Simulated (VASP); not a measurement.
## Sc2Si4S3 (an interface model): single point with PBE

Sc2Si4S3 (an interface model):

```
CELL_PARAMETERS angstrom
-3.97824 -0.00081 0.00019
1.01946 3.59753 0.00023
0.00056 -0.00092 -11.57630
ATOMIC_POSITIONS crystal
S 0.99249 0.64263 0.81131
S 0.83509 0.90868 0.65118
S 0.22039 0.06975 0.90606
Sc 0.35552 0.50025 0.52056
Sc 0.36421 0.05987 0.24625
Si 0.82948 0.56033 0.34139
Si 0.81806 0.01973 0.04520
Si 0.82624 0.05068 0.45306
Si 0.87783 0.53611 0.14911
```

The cell was built by a generator and needn't be a form met in nature.

```json
{
  "Program": "VASP 6.6.1",
  "Task": "single point",
  "Functional": "PBE",
  "Potentials or basis": "VASP PAW PBE potentials, release 64 (S, Sc_sv, Si)",
  "Cutoff": "520 eV",
  "k mesh": "4 × 4 × 2",
  "Occupations": "gaussian, width 0.1 eV",
  "Spin": "no spin polarisation",
  "Dipole correction": "no",
  "Further INCAR settings": "ALGO = Fast; EDIFF = 1e-06; NBANDS = 38"
}
```

```
Pressure               : 11.0 GPa
Largest force          : 1.530 eV/Å
Band gap on the k mesh : none (metal or under the smearing width)
```

Forces in eV/Å, atoms in the order of the input:
```
S    0.580 -0.598  0.906
S   -0.369  0.177  0.201
S   -0.640  0.572 -1.267
Sc  -0.019  0.258 -0.990
Sc   1.084 -0.851 -0.645
Si  -0.487  0.258 -0.736
Si   0.098 -0.276  0.774
Si   0.403  0.076  1.231
Si  -0.649  0.384  0.526
```

Stress tensor (GPa, compression positive):
```
 3.84 -9.58  4.11
-9.58 18.11 -1.04
 4.11 -1.04 11.02
```

Levels at points of the mesh, in eV from the Fermi level:
| k point | band 26 | band 27 | band 28 | band 29 | band 30 | band 31 |
| --- | --- | --- | --- | --- | --- | --- |
| (0.00, 0.00, 0.00) | -1.03 | -0.86 | -0.60 | 0.15 | 0.17 | 0.74 |
| (0.50, 0.00, 0.00) | -0.94 | -0.59 | -0.09 | 0.13 | 0.39 | 0.70 |
| (0.00, 0.50, 0.00) | -0.86 | -0.79 | -0.29 | -0.01 | 0.84 | 0.95 |
| (0.50, 0.50, 0.00) | -2.21 | -1.37 | -0.52 | 0.61 | 1.47 | 1.88 |
| (0.00, 0.00, 0.50) | -1.21 | -0.92 | -0.62 | 0.09 | 0.21 | 0.83 |
| (0.50, 0.00, 0.50) | -1.33 | -0.88 | -0.14 | 0.23 | 0.39 | 0.54 |
| (0.00, 0.50, 0.50) | -1.14 | -0.78 | -0.28 | -0.03 | 0.47 | 1.09 |
| (0.50, 0.50, 0.50) | -2.21 | -1.72 | -0.28 | 1.06 | 1.44 | 1.74 |

Run time: 3.9 min on 1 thread of Intel(R) Xeon(R) Platinum 8259CL CPU @ 2.50GHz (Skylake/Cascade Lake), on a shared host, peak memory 0.32 GiB.

Caveat: the k mesh is coarse (spacing up to 0.44 Å⁻¹), so the values aren't converged.
